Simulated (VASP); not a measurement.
VASP ran on this input.

### POSCAR
```
InSe
1
    4.0417300000     0.0000000000     0.0000000000
   -2.0208650000     3.5002410000     0.0000000000
    0.0000000000     0.0000000000    17.4284400000
In Se
4 4
Direct
  0.3238250000   0.6700960000   0.3306900000
  0.6695730000   0.3244480000   0.6694360000
  0.6682560000   0.3333740000   0.8299710000
  0.3249520000   0.6623690000   0.1708470000
  0.3351090000   0.6711880000   0.5966700000
  0.6745780000   0.3331640000   0.4027730000
  0.6662010000   0.3419530000   0.0970770000
  0.3375050000   0.6634070000   0.9025350000
```

**KPOINTS**
```
Automatic mesh
0
Gamma
5 5 1
0 0 0
```

**INCAR**
```
# general
SYSTEM  = InSe
PREC    = Accurate
ENCUT   = 300
LREAL   = .FALSE.
LASPH   = .TRUE.

# electronic loop
EDIFF   = 1E-6
NELM    = 100
ALGO    = Normal
LMAXMIX = 4

# smearing
ISMEAR  = -1
SIGMA   = 0.01

# functional
GGA     = PE

# ions
ISIF    = 2

# output
LWAVE   = .FALSE.
LCHARG  = .FALSE.
```

POTCAR, in this order: In_d Se (PBE.64 set). Program: vasp_std.

Question: Write an equivalent input for Quantum ESPRESSO's pw.x.

Answer: One equivalent input (not run):
```
&CONTROL
  calculation = 'scf'
  pseudo_dir = './pseudo'
  outdir = './out'
  tprnfor = .true.
  tstress = .true.
/
&SYSTEM
  ibrav = 0
  nat = 8
  ntyp = 2
  ecutwfc = 86
  occupations = 'smearing'
  smearing = 'fermi-dirac'
  degauss = 0.000735
  input_dft = 'pbe'
/
&ELECTRONS
  conv_thr = 7.3e-08
  electron_maxstep = 100
/
ATOMIC_SPECIES
  In 114.818 In.upf
  Se 78.971 Se.upf
CELL_PARAMETERS angstrom
     4.0417300    0.0000000    0.0000000
    -2.0208650    3.5002410    0.0000000
     0.0000000    0.0000000   17.4284400
ATOMIC_POSITIONS crystal
  In   0.3238250  0.6700960  0.3306900
  In   0.6695730  0.3244480  0.6694360
  In   0.6682560  0.3333740  0.8299710
  In   0.3249520  0.6623690  0.1708470
  Se   0.3351090  0.6711880  0.5966700
  Se   0.6745780  0.3331640  0.4027730
  Se   0.6662010  0.3419530  0.0970770
  Se   0.3375050  0.6634070  0.9025350
K_POINTS automatic
  5 5 1 0 0 0
```
Limits of the translation: the potentials are each code's own (VASP's PAW set, PseudoDojo norm-conserving files in pw.x), so ENCUT and ecutwfc are chosen apart and not converted; conv_thr bounds pw.x's estimated SCF error, while EDIFF bounds the energy change between steps.

The structure comes from a computed database's InSe entry, a phase known from measurement. The cell was not relaxed at this level, atoms are displaced from their ideal sites.
